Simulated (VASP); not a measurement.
Method: PBE GGA, VASP's PBE PAW potentials (set 64) (plane waves; VASP).

The input files of a VASP run:

### INCAR
```
! general
SYSTEM  = GaSb
PREC    = Accurate
ENCUT   = 480
LREAL   = .FALSE.   ! projection in real space or not
LASPH   = .TRUE.

! electronic loop
EDIFF   = 1E-7   ! SCF stop (eV)
NELM    = 100   ! most electronic steps
ALGO    = Normal
LMAXMIX = 4   ! l cut-off of mixed one-centre charges

! smearing
ISMEAR  = 1   ! Methfessel-Paxton
SIGMA   = 0.1   ! width (eV)

! functional
GGA     = PE

! ions
IBRION  = 2   ! conjugate gradients
NSW     = 40
ISIF    = 3
EDIFFG  = -0.01
PSTRESS = 100

! output
LWAVE   = .FALSE.
LCHARG  = .FALSE.
```

### POSCAR
```
GaSb
1.0
  0.0000000000   2.9519638430   2.9519638430
  2.9519638430   0.0000000000   2.9519638430
  2.9519638430   2.9519638430   0.0000000000
Ga Sb
1 1
Cartesian
  0.0000000000   0.0000000000   0.0000000000
  1.4759819215   1.4759819215   1.4759819215
```

**KPOINTS**
```
K-points
0
G
  10 10 10
```

POTCAR, in this order: Ga_d Sb (PBE.64 set). Program: vasp_std.

Unless said otherwise, spin-orbit coupling is left out, though it shifts the bands of the heavy elements here.

Q: What does the run give for the energy per atom (σ→0) and band gap (on the k-mesh)?

A: 
```json
{
  "energy per atom (σ→0)": "-3.570 eV/atom",
  "band gap (on the k-mesh)": "0.64 eV"
}
```

### OSZICAR
```
...
DAV:   8    -0.713893342862E+01   -0.93046E-03   -0.50254E-03  1526   0.105E+00    0.108E-01
DAV:   9    -0.713940660344E+01   -0.47317E-03   -0.89778E-04  1300   0.241E-01    0.501E-02
DAV:  10    -0.713939238733E+01    0.14216E-04   -0.28201E-05  1536   0.453E-02    0.184E-02
DAV:  11    -0.713941501308E+01   -0.22626E-04   -0.38806E-05  1352   0.472E-02    0.412E-03
DAV:  12    -0.713941534608E+01   -0.33300E-06   -0.10235E-06  1470   0.115E-02    0.120E-03
DAV:  13    -0.713941548239E+01   -0.13631E-06   -0.17950E-07  1278   0.299E-03    0.948E-04
DAV:  14    -0.713941557862E+01   -0.96223E-07   -0.79472E-09   701   0.155E-03
   1 F= -.39283253E+01 E0= -.39283316E+01  d E =-.392833E+01
```

The compound is GaSb in the zinc blende structure. It was relaxed first under an external pressure of 10 GPa. With PSTRESS set, F and E0 in the last line of OSZICAR include the pressure–volume term, while the DAV lines give the energy without it.
